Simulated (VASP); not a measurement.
OSZICAR of a VASP run on Yb (fcc):

### OSZICAR
```
...
RMM:  19    -0.231692282874E+02    0.79455E-07   -0.68510E-07   370   0.391E-05
RMM:  20    -0.231692282559E+02    0.31516E-07    0.00000E+00   345   0.387E-05
 Linear response G [H, r] |phi>, progress :
  Direction:   3
       N       E                     dE             d eps       ncg     rms
RMM:   1    -0.205967406207E+02   -0.20597E+02    0.15434E+03   579   0.324E+02
RMM:   2    -0.330391111769E+02   -0.12442E+02   -0.11964E+01   977   0.224E+01
RMM:   3    -0.331443126747E+02   -0.10520E+00   -0.30847E-01   991   0.290E+00
RMM:   4    -0.331500084929E+02   -0.56958E-02   -0.24820E-02  1076   0.712E-01
RMM:   5    -0.331502826318E+02   -0.27414E-03   -0.55018E-04   991   0.105E-01
RMM:   6    -0.331502952447E+02   -0.12613E-04   -0.26712E-05  1110   0.295E-02
RMM:   7    -0.331502957564E+02   -0.51171E-06    0.18530E-04  1024   0.658E-03
RMM:   8    -0.331502959578E+02   -0.20144E-06    0.37349E-04  1023   0.195E-03
RMM:   9    -0.331502958956E+02    0.62211E-07   -0.45151E-05   802   0.674E-04
RMM:  10    -0.331502959297E+02   -0.34104E-07   -0.74623E-04   642   0.362E-04
RMM:  11    -0.331502959169E+02    0.12814E-07   -0.51937E-04   556   0.240E-04
RMM:  12    -0.331502958438E+02    0.73089E-07   -0.37919E-04   478   0.170E-04
RMM:  13    -0.331502958738E+02   -0.30023E-07   -0.24537E-04   417   0.123E-04
RMM:  14    -0.331502958727E+02    0.11353E-08   -0.17898E-04   388   0.967E-05
RMM:  15    -0.331502959159E+02   -0.43241E-07   -0.10532E-04   357   0.746E-05
RMM:  16    -0.331502959417E+02   -0.25797E-07   -0.76628E-05   335   0.638E-05
RMM:  17    -0.331502959414E+02    0.32738E-09   -0.34808E-05   300   0.524E-05
RMM:  18    -0.331502959413E+02    0.83055E-10   -0.21488E-05   283   0.481E-05
RMM:  19    -0.331502959413E+02   -0.12115E-10   -0.10086E-05   252   0.443E-05
RMM:  20    -0.331502957919E+02    0.14945E-06   -0.43475E-06   228   0.427E-05
RMM:  21    -0.331502957920E+02   -0.72369E-10   -0.22330E-06   228   0.418E-05
RMM:  22    -0.331502957920E+02   -0.52964E-10   -0.11394E-06   204   0.413E-05
 Linear response to external field (no local field effect), progress :
  Direction:   1
       N       E                     dE             d eps       ncg     rms          rms(c)
RMM:   1    -0.163803890268E+01   -0.16380E+01   -0.98662E+00  1011   0.844E+00
RMM:   2    -0.209987630922E+01   -0.46184E+00   -0.36133E-02  1031   0.988E-01
RMM:   3    -0.210041080073E+01   -0.53449E-03   -0.89279E-04   931   0.106E-01
RMM:   4    -0.210041848198E+01   -0.76812E-05   -0.51764E-05  1056   0.239E-02
RMM:   5    -0.210041743271E+01    0.10493E-05   -0.30477E-06   977   0.373E-03
RMM:   6    -0.210041738298E+01    0.49731E-07   -0.41867E-07  1034   0.763E-04
RMM:   7    -0.210041735716E+01    0.25816E-07   -0.99245E-08   777   0.129E-04
RMM:   8    -0.210041735022E+01    0.69367E-08   -0.42306E-08   590   0.522E-05
 Linear response to external field (no local field effect), progress :
  Direction:   2
       N       E                     dE             d eps       ncg     rms          rms(c)
RMM:   1    -0.627253966778E+01   -0.62725E+01   -0.50566E+01   968   0.899E+00
RMM:   2    -0.116064047817E+02   -0.53339E+01   -0.91237E-02  1030   0.115E+00
RMM:   3    -0.116090687730E+02   -0.26640E-02   -0.30442E-03   930   0.147E-01
RMM:   4    -0.116091232836E+02   -0.54511E-04   -0.16422E-04  1067   0.304E-02
RMM:   5    -0.116091148870E+02    0.83966E-05    0.81265E-07   980   0.523E-03
RMM:   6    -0.116091155664E+02   -0.67944E-06   -0.11813E-06  1049   0.121E-03
RMM:   7    -0.116091154718E+02    0.94653E-07    0.65535E-07   807   0.250E-04
RMM:   8    -0.116091155190E+02   -0.47223E-07    0.44174E-06   619   0.593E-05
RMM:   9    -0.116091155621E+02   -0.43132E-07   -0.71689E-09   453   0.416E-05
RMM:  10    -0.116091155617E+02    0.44413E-09   -0.26159E-09   358   0.390E-05
 Linear response to external field (no local field effect), progress :
  Direction:   3
       N       E                     dE             d eps       ncg     rms          rms(c)
RMM:   1    -0.216126021439E+02   -0.21613E+02   -0.18282E+02   866   0.113E+01
RMM:   2    -0.380893790038E+02   -0.16477E+02   -0.19023E-01   995   0.157E+00
RMM:   3    -0.381019328898E+02   -0.12554E-01   -0.14595E-02   897   0.216E-01
RMM:   4    -0.381017369570E+02    0.19593E-03   -0.12792E-03   991   0.437E-02
RMM:   5    -0.381016567936E+02    0.80163E-04   -0.18694E-04   917   0.846E-03
RMM:   6    -0.381016429097E+02    0.13884E-04   -0.24048E-05   923   0.240E-03
RMM:   7    -0.381016415513E+02    0.13584E-05   -0.14015E-05   655   0.597E-04
RMM:   8    -0.381016408649E+02    0.68643E-06   -0.63253E-05   452   0.207E-04
RMM:   9    -0.381016408556E+02    0.92705E-08   -0.18893E-05   371   0.100E-04
RMM:  10    -0.381016408410E+02    0.14605E-07   -0.39272E-09   267   0.539E-05
RMM:  11    -0.381016408408E+02    0.22686E-09    0.00000E+00   185   0.399E-05
 Linear response to external field, progress :
  Direction:   1
       N       E                     dE             d eps       ncg     rms          rms(c)
RMM:   1    -0.984106021327E+01   -0.98411E+01   -0.81084E+01  2021   0.957E+00
RMM:   2    -0.172652201623E+02   -0.74242E+01   -0.10587E-01  2172   0.124E+00    0.519E+00
RMM:   3    -0.171788930034E+02    0.86327E-01   -0.12374E-01  1847   0.319E+00    0.297E+00
RMM:   4    -0.173307713860E+02   -0.15188E+00   -0.89065E-02  1770   0.301E+00    0.450E-01
RMM:   5    -0.174019267393E+02   -0.71155E-01   -0.65422E-03  1822   0.776E-01    0.802E-02
RMM:   6    -0.174076821670E+02   -0.57554E-02   -0.62536E-04  2203   0.232E-01    0.350E-02
RMM:   7    -0.174088646016E+02   -0.11824E-02   -0.37390E-05  2120   0.274E-02    0.362E-03
RMM:   8    -0.174090987786E+02   -0.23418E-03    0.33801E-06  1939   0.124E-02    0.101E-03
RMM:   9    -0.174090970398E+02    0.17389E-05    0.32402E-06  2031   0.382E-03    0.155E-04
RMM:  10    -0.174090982899E+02   -0.12502E-05    0.28003E-05  2165   0.899E-04    0.509E-05
RMM:  11    -0.174090977502E+02    0.53978E-06   -0.32872E-06  1756   0.182E-04    0.164E-05
RMM:  12    -0.174090987375E+02   -0.98733E-06    0.10468E-10   804   0.748E-05    0.263E-06
 Linear response to external field, progress :
  Direction:   2
       N       E                     dE             d eps       ncg     rms          rms(c)
RMM:   1    -0.984106027168E+01   -0.98411E+01   -0.81084E+01  2020   0.957E+00
RMM:   2    -0.172652200643E+02   -0.74242E+01   -0.10587E-01  2170   0.124E+00    0.518E+00
RMM:   3    -0.171788207523E+02    0.86399E-01   -0.12382E-01  1851   0.319E+00    0.296E+00
RMM:   4    -0.173302567287E+02   -0.15144E+00   -0.89256E-02  1769   0.301E+00    0.449E-01
RMM:   5    -0.174013102663E+02   -0.71054E-01   -0.65390E-03  1820   0.777E-01    0.800E-02
RMM:   6    -0.174070730841E+02   -0.57628E-02   -0.63031E-04  2211   0.232E-01    0.350E-02
RMM:   7    -0.174082442971E+02   -0.11712E-02   -0.37896E-05  2113   0.273E-02    0.363E-03
RMM:   8    -0.174084766580E+02   -0.23236E-03    0.28725E-06  1953   0.125E-02    0.101E-03
RMM:   9    -0.174084756301E+02    0.10279E-05    0.18045E-05  2053   0.385E-03    0.155E-04
RMM:  10    -0.174084766900E+02   -0.10599E-05   -0.24740E-05  2154   0.890E-04    0.509E-05
RMM:  11    -0.174084762190E+02    0.47104E-06   -0.85763E-07  1771   0.183E-04    0.165E-05
RMM:  12    -0.174084772431E+02   -0.10241E-05    0.90131E-10   789   0.758E-05    0.265E-06
 Linear response to external field, progress :
  Direction:   3
       N       E                     dE             d eps       ncg     rms          rms(c)
RMM:   1    -0.984106026416E+01   -0.98411E+01   -0.81084E+01  2017   0.957E+00
RMM:   2    -0.172652199206E+02   -0.74242E+01   -0.10586E-01  2167   0.124E+00    0.518E+00
RMM:   3    -0.171788214850E+02    0.86398E-01   -0.12350E-01  1845   0.319E+00    0.296E+00
RMM:   4    -0.173302654380E+02   -0.15144E+00   -0.88986E-02  1771   0.301E+00    0.449E-01
RMM:   5    -0.174013195184E+02   -0.71054E-01   -0.65486E-03  1818   0.776E-01    0.799E-02
RMM:   6    -0.174070504049E+02   -0.57309E-02   -0.63031E-04  2210   0.232E-01    0.352E-02
RMM:   7    -0.174082436287E+02   -0.11932E-02   -0.38283E-05  2115   0.274E-02    0.366E-03
RMM:   8    -0.174084766457E+02   -0.23302E-03    0.23330E-06  1947   0.126E-02    0.101E-03
RMM:   9    -0.174084756548E+02    0.99086E-06    0.25555E-05  2060   0.384E-03    0.159E-04
RMM:  10    -0.174084765501E+02   -0.89532E-06   -0.84323E-06  2158   0.900E-04    0.505E-05
RMM:  11    -0.174084763007E+02    0.24941E-06   -0.38012E-06  1764   0.187E-04    0.174E-05
RMM:  12    -0.174084771403E+02   -0.83952E-06    0.12918E-09   824   0.785E-05    0.278E-06
```

Question: Which electronic solver shows in the log?

Answer: The RMM lines are of the linear-response part (LEPSILON = .TRUE.), and their energies are not the crystal's total energy. They don't tell the solver of the ground state, which ran with ALGO = Normal (blocked Davidson).

Question: Can the final energy be trusted as converged?

Answer: The calculation finished and met its thresholds. It stopped with EDIFF = 1E-8, NELM = 100 (PBEsol GGA, plane waves, VASP's PBE PAW potentials (set 64)). The 4f electrons are frozen in the core of the lanthanide potential, so 4f levels are missing. Fcc Yb is a metal at ambient pressure, while this run has a gap of 0.26 eV on its 9×9×9 mesh. The response to a field converged in its iterations, but isn't converged with the mesh and is no property of the real metal.

The compound is Yb in the fcc structure. It was relaxed first, which changed the volume by -11 %.
